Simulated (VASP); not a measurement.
A 63-atom supercell of BN (zinc blende) holds B vacancy in charge state +0. It is relaxed twice, with the total moment held at 1 and at 3 μB. Calculation: PBE GGA, VASP's PBE PAW potentials (set 64) (plane waves; VASP 6.6.1). Numerical set-up: PREC = Normal, LREAL = Auto, ISYM = 0, EDIFF = 1E-5, 400 eV cut-off, 1×1×1 Γ-centred mesh, Gaussian smearing of 0.050 eV, potentials B N.

The supercell is sampled at Γ alone, which is coarse: total energies, pressure and levels can be off, energies of defects by several tenths of an eV.

Problem. Which spin state lies lower, and by how much?

Solution. The state with 3 μB lies lower, by 0.19 eV.

The cell is a supercell with a defect, built from BN (zinc blende).
